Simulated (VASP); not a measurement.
Computed with PBE GGA, VASP's PBE PAW potentials (set 64) (plane waves; VASP).

The input files of a VASP run:

**KPOINTS**
```
Automatic mesh
0
Gamma
12 12 10
0 0 0
```

INCAR:
```
# general
SYSTEM  = AlB2
PREC    = Accurate
ENCUT   = 620
LREAL   = .FALSE.
LASPH   = .TRUE.   # aspherical one-centre terms

# electronic loop
EDIFF   = 1E-6
NELM    = 100   # most electronic steps
ALGO    = Normal   # blocked Davidson

# smearing
ISMEAR  = 1
SIGMA   = 0.1

# functional
GGA     = PE

# ions
IBRION  = 2
NSW     = 40   # most ionic steps
ISIF    = 3
EDIFFG  = -0.02   # ionic stop
PSTRESS = 450   # kbar

# output
LWAVE   = .FALSE.
LCHARG  = .FALSE.
```

File POSCAR:
```
AlB2
1
    1.4316393090    -2.4796712663    -0.0000000000
    1.4316393090     2.4796712663    -0.0000000000
    0.0000000000    -0.0000000000     3.0375473004
Al B
1 2
Direct
  0.0000000000   0.0000000000   0.0000000000
  0.3333330000   0.6666670000   0.5000000000
  0.6666670000   0.3333330000   0.5000000000
```

POTCAR, in this order: Al B (PBE.64 set). Program: vasp_std.

Task: Estimate the energy per atom (σ→0) and band gap (on the k-mesh).

Result: 
The energy per atom (σ→0) is -5.592 eV/atom and the band gap (on the k-mesh) is none (metal, semimetal or under 0.01 eV).

OSZICAR:
```
...
DAV:   5    -0.186243230706E+02   -0.46075E-06   -0.46051E-06  2440   0.120E-02    0.641E+00
DAV:   6    -0.170470933485E+02    0.15772E+01   -0.30127E+00  2088   0.113E+01    0.312E+00
DAV:   7    -0.167795571030E+02    0.26754E+00   -0.12179E+00  2360   0.708E+00    0.103E+00
DAV:   8    -0.167757552916E+02    0.38018E-02   -0.27000E-02  2024   0.163E+00    0.292E-01
DAV:   9    -0.167748915317E+02    0.86376E-03   -0.60220E-03  2216   0.499E-01    0.734E-02
DAV:  10    -0.167748479840E+02    0.43548E-04   -0.21941E-04  2232   0.123E-01    0.357E-02
DAV:  11    -0.167748482574E+02   -0.27337E-06   -0.69832E-06  2640   0.257E-02
   1 F= -.10717498E+02 E0= -.10717611E+02  d E =-.107175E+02
```

The compound is AlB2 in the AlB2 type structure. It was relaxed first under an external pressure of 45 GPa. With PSTRESS set, F and E0 in the last line of OSZICAR include the pressure–volume term, which the energy per atom above leaves out. The electron count is odd and the run is not spin-polarised, which forces a metal.
